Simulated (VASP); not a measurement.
Given:

```
Pt
1.0
    0.00000     1.98298     1.98298
    1.98298     0.00000     1.98298
    1.98298     1.98298     0.00000
Pt
1
Direct
  0.00000   0.00000   0.00000
```

The numbers are results of PBE GGA, VASP's PBE PAW potentials (set 64) (plane waves; VASP), not measurements. Run with 480 eV cut-off, 14×14×14 Γ-centred mesh, first-order Methfessel-Paxton smearing of 0.10 eV, potentials Pt.

Stress in GPa, positive for a compressed cell; the cube axes lie along x, y and z, and the ions stay on their sites.

```json
[
 {"strain": "none", "σxx": "0.08", "σyy": "0.08", "σzz": "0.08"},
 {"strain": "εxx = -2.0 %, εyy = -2.0 %, εzz = -2.0 %", "σxx": "18.05", "σyy": "18.05", "σzz": "18.05"},
 {"strain": "εxx = +0.5 %, εzz = +0.5 %", "σxx": "-2.53", "σyy": "-2.00", "σzz": "-2.53"}
]
```

Question: Fit C11 and C12 to these rows, and predict the stress for εxx = +4.0 %, εyy = +4.0 %, εzz = +4.0 %.

Answer: Least squares on Δσ_i = −C11 ε_i − C12 (ε_j + ε_k) over all components shown gives C11 = 369 GPa and C12 = 263 GPa, and so σxx, σyy, σzz = -35.68, -35.68, -35.68 GPa. The run gave -21.15, -21.15, -21.15 GPa; the difference is mainly non-linear. The fit is dominated by the 2 % compression, where the crystal is stiffer, so its C11 and C12 are effective values, well above the elastic constants at zero strain, and they overshoot further under expansion, where the crystal softens.

Left out are shears, moved atoms, failed runs and, from the fit, strains over 2.5 %.

The compound is Pt in the fcc structure.
